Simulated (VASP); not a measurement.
# LaC2 in VASP: further runs, part 2 of 2

VASP 6.6.1.

### 3 Single point, PBEsol

File INCAR:

```
PREC     = Accurate       # precision mode
ENCUT    = 1300           # plane-wave cutoff, eV
EDIFF    = 1E-6           # SCF threshold, eV
ISMEAR   = 0              # smearing method
SIGMA    = 0.05           # smearing width, eV
LREAL    = False          # projectors in reciprocal space
LASPH    = True           # aspherical terms in the spheres
NELM     = 200            # most SCF steps
ALGO     = Normal         # electronic algorithm
ISIF     = 2              # what is computed and relaxed
LWAVE    = False          # write WAVECAR
LCHARG   = True           # write CHGCAR
GGA      = PS             # functional
LELF     = True           # ELF
LVHAR    = True         
NBANDS   = 16             # bands
GGA_COMPAT= False        
LMAXMIX  = 6              # l up to which the mixer works
```

File KPOINTS:

```
regular mesh
0
Gamma
  12 12 12
```

File POSCAR:

```
LaC2
1.0
   -1.9070173913      1.9459361136      3.2630186826
    1.9070173913     -1.9459361136      3.2630186826
    1.9070173913      1.9459361136     -3.2630186826
La C
1 2
Direct
    0.0000000000      0.0000000000      0.0000000000
    0.4008077846      0.4008077846      0.0000000000
    0.5991922154      0.5991922154      0.0000000000
```

Potentials or basis: VASP PAW PBE potentials, release 64 (La, C_h).

Run with:

```sh
cat potpaw_PBE.64/La/POTCAR potpaw_PBE.64/C_h/POTCAR > POTCAR
mpirun -np 1 vasp_std > vasp.out
```

OUTCAR:

```text
PREC = Accurate
   ENCUT = 1300
   EDIFF = 1E-6
   ISMEAR = 0
   LREAL = False
   LASPH = True
   NELM = 200
   ISIF = 2
   GGA = PS

 ion  position               nearest neighbor table
   1  0.000  0.000  0.000-
   2  0.401  0.401  0.000-   3 1.29
   3  0.599  0.599  0.000-   2 1.29

  LATTYP: Found a body centered orthorhombic cell.
 ALAT       =     3.8140347826
 B/A-ratio  =     1.0204081633
 C/A-ratio  =     1.7110586917

  Lattice vectors:

 A1 = (  -1.9070173913,   1.9459361136,   3.2630186826)
 A2 = (   1.9070173913,  -1.9459361136,   3.2630186826)
 A3 = (   1.9070173913,   1.9459361136,  -3.2630186826)

Analysis of symmetry for initial positions (statically):
=====================================================================
 Subroutine PRICEL returns:
 Original cell was already a primitive cell.

 Routine SETGRP: Setting up the symmetry group for a
 body centered orthorhombic supercell.

 Subroutine GETGRP returns: Found  8 space group operations
 (whereof  8 operations were pure point group operations)
 out of a pool of  8 trial point group operations.

[... 159 lines left out ...]
  ext. energy  EPLUGINS =         0.00000000
  ---------------------------------------------------
  free energy    TOTEN  =       -25.04458369 eV

  energy without entropy =      -25.04302931  energy(sigma->0) =      -25.04380650

 E-fermi :   7.8661     XC(G=0): -10.6605

 val. band max:        7.8651854748   @ k =   0.1667   0.3333   0.1667
 cond. band min:       7.8679432223   @ k =   0.2500   0.2500   0.0833
 fundamental gap:      0.0027577475
 Fermi energy:         7.8660533117

 k-point     1 :       0.0000    0.0000    0.0000
  band No.  band energies     occupation
      1     -24.3326      2.00000
      2      -7.8747      2.00000
      3      -7.8319      2.00000
      4      -7.7175      2.00000
      5      -6.8410      2.00000
      6       3.0063      2.00000
[... 433 lines left out ...]
      3      -8.0935      2.00000
      4      -7.9216      2.00000
      5      -5.5561      2.00000
      6       1.4160      2.00000
[... 8 lines left out ...]
     15      10.8283      0.00000
     16      10.8887      0.00000

 [... further k-points ...]
[... 5 lines left out ...]
  --------------------------------------------------------------------------------------
  -------------------------------------------------------------------------------------
  Total        0.8273912      0.5822396      0.1972715     -0.0000000      0.0000000      0.0000000
  in kB       27.3689838     19.2596998      6.5254759     -0.0000000      0.0000000      0.0000000
  external PRESSURE =      17.7180532 kB  Pullay stress =       0.0000000 kB

 VOLUME and BASIS-vectors are now :
 -----------------------------------------------------------------------------
  energy-cutoff  :     1300.00
  volume of cell :       48.44
      direct lattice vectors                 reciprocal lattice vectors
    -1.907017391  1.945936114  3.263018683     0.000000000  0.256945743  0.153232344
     1.907017391 -1.945936114  3.263018683     0.262189533  0.000000000  0.153232344
     1.907017391  1.945936114 -3.263018683     0.262189533  0.256945743  0.000000000

 POSITION                                       TOTAL-FORCE (eV/Angst)
 -----------------------------------------------------------------------------------
      0.00000      0.00000      0.00000        -0.000000     -0.000000      0.000000
      0.00000      0.00000      2.61569         0.000000      0.000000     -0.041400
      0.00000      0.00000      3.91035        -0.000000     -0.000000      0.041400
 -----------------------------------------------------------------------------------
    total drift:                               -0.000000      0.000000     -0.000000

  FREE ENERGIE OF THE ION-ELECTRON SYSTEM (eV)
  ---------------------------------------------------
  free  energy   TOTEN  =       -25.0445836878 eV

  energy  without entropy=      -25.0430293079  energy(sigma->0) =      -25.04380650
```

stdout:

```text
POSCAR found type information on POSCAR LaC
 POSCAR found :  2 types and       3 ions
 scaLAPACK will be used
 -----------------------------------------------------------------------------
|                                                                             |
|                                                                             |
|     You enforced a specific xc type in the INCAR file but a different       |
|     I HOPE YOU KNOW WHAT YOU ARE DOING!                                     |
|                                                                             |
 -----------------------------------------------------------------------------

 LDA part: xc-table for (Slater+PW92), standard interpolation
 POSCAR, INCAR and KPOINTS ok, starting setup
 FFT: planning ... GRIDC
 FFT: planning ... GRID_SOFT
 FFT: planning ... GRID
 WAVECAR not read
 entering main loop
```

Wall time 11 min (1 thread of Intel Xeon 6975P-C (Granite Rapids), shared host); peak memory 1.2 GiB.

What came out:

- Free energy: -25.0446 eV
- Pressure: 1.8 GPa
- Largest force: 0.041 eV/Å
- Band gap on the k mesh: zero (an odd number of electrons rules out a gap without spin polarisation)

Forces on the atoms (eV/Å):
```
La   0.000  0.000  0.000
C    0.000  0.000 -0.041
C    0.000  0.000  0.041
```

Levels at points of the mesh, in eV from the Fermi level:
```csv
k point,band 5,band 6,band 7,band 8,band 9,band 10,band 11,band 12,band 13,band 14
"(0.00, 0.00, 0.00)",-14.71,-4.86,-4.84,-3.10,-3.07,-0.21,0.02,0.51,2.22,2.95
"(0.50, 0.00, 0.00)",-13.00,-6.66,-4.95,-4.53,-2.13,1.19,1.74,2.38,2.88,2.90
"(0.00, 0.50, 0.00)",-13.05,-6.63,-4.98,-4.69,-2.11,1.16,1.66,2.41,2.89,2.92
"(0.50, 0.50, 0.00)",-14.71,-4.96,-3.39,-3.35,-2.88,-2.38,2.50,2.61,2.67,2.76
"(0.50, 0.50, 0.50)",-14.63,-5.27,-3.27,-3.23,-2.53,-0.76,2.69,2.74,2.75,2.77
```

Caveat: the PAW data sets were made with another functional, which shifts forces and pressure a little; spin-orbit coupling is left out, which moves the levels of the heavy elements; an odd number of electrons without spin polarisation forces a metal; a magnetic or distorted state may lie lower.
